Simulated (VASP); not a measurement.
Method: r2SCAN meta-GGA, VASP's PBE PAW potentials (set 64) (plane waves; VASP).

Gaps are without spin-orbit coupling.

Question: Order these relaxed crystals by band gap, smallest first: BaS2, C2/c (15); KTaO3, Pm-3m (221); CaHI, P4/nmm (129); HfO2, Fm-3m (225).

Answer: BaS2, C2/c (15) (1.97 eV), KTaO3, Pm-3m (221) (2.58 eV), CaHI, P4/nmm (129) (3.85 eV), HfO2, Fm-3m (225) (4.36 eV)
